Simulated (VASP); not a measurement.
Here is a VASP 6.6.1 calculation.

File POSCAR:

```
CeCr3
1.0
    0.0000000000      3.5206676500      3.5206676500
    3.5206676500      0.0000000000      3.5206676500
    3.5206676500      3.5206676500      0.0000000000
Cr Ce
3 1
Direct
    0.2500000000      0.2500000000      0.2500000000
    0.7500000000      0.7500000000      0.7500000000
    0.5000000000      0.5000000000      0.5000000000
    0.0000000000      0.0000000000      0.0000000000
```

File INCAR.step1:

```
SYSTEM = CeCr3
ALGO = Normal
EDIFF = 1E-4
ENCUT = 520
GGA = PE
ISMEAR = -5
LASPH = .True.
LCHARG = .False.
LMAXMIX = 6
LREAL = .False.
LWAVE = .True.
NBANDS = 32
NELM = 100
PREC = Accurate
SIGMA = 0.0438
```

The input INCAR.step2:

```
SYSTEM = CeCr3
ALGO = Normal
EDIFF = 1E-6
ENCUT = 520
ISIF = 2
ISMEAR = 0
ISTART = 1
LASPH = .True.
LCHARG = .False.
LMAXMIX = 6
LMIXTAU = .True.
LORBIT = 11
LREAL = .False.
LWAVE = .False.
METAGGA = R2SCAN
NBANDS = 32
NELM = 100
PREC = Accurate
SIGMA = 0.0438
```

KPOINTS

```
k-points
0
Gamma
  6 6 6
  0 0 0
```

Potentials or basis: VASP PAW PBE potentials, release 64 (Cr_pv, Ce).

Launch:

```sh
$ cat potpaw_PBE.64/Cr_pv/POTCAR potpaw_PBE.64/Ce/POTCAR > POTCAR
$ cp INCAR.step1 INCAR
$ mpirun -np 1 vasp_std > vasp.out
$ cp INCAR.step2 INCAR
$ mpirun -np 1 vasp_std > vasp.out
```

Q: What does it give for the band gap on the k mesh?

A: None (metal or under the smearing width).

Q: Predict the pressure.

A: -28.6 GPa.

Caveat: the pressure on the cell as given is tens of GPa; the PAW data sets were made with another functional, which shifts forces and pressure a little; without U or exact exchange the f levels are misplaced, which can close gaps and shift moments and volumes. Spin polarisation is off, so any magnetic state and its effect on volume and gap are missing.

Cost: the r2SCAN single point behind this (4 atoms in its input) took 7.5 min of wall time on one MPI rank of AMD EPYC 7R43 (Zen 3). The host was shared, so the time is rough.
